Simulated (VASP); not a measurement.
Here is the system:

```
CELL_PARAMETERS angstrom
      0.00000     4.20418     4.20418
      4.20418     0.00000     4.20418
      4.20418     4.20418     0.00000
ATOMIC_POSITIONS crystal
  K  0.50000 0.50000 0.50000
  K  0.75000 0.75000 0.75000
  K  0.25000 0.25000 0.25000
  Sb 0.00000 0.00000 0.00000
```

Method: PBEsol GGA, VASP's PBE PAW potentials (set 64) (plane waves; VASP). Numerical set-up: 400 eV cut-off, Gaussian smearing of 0.050 eV, potentials K_sv Sb.

Unless said otherwise, spin-orbit coupling is left out, though it shifts the bands of the heavy elements here.

Question: Predict the band gap (along the path) with the smallest direct gap where there is one.

Answer: 
```yaml
band gap (along the path): 0.80 eV
smallest direct gap (along the path): 0.80 eV
```

The structure comes from a computed database's K3Sb entry (Fm-3m); how it stands against other phases isn't given here. It was relaxed first.
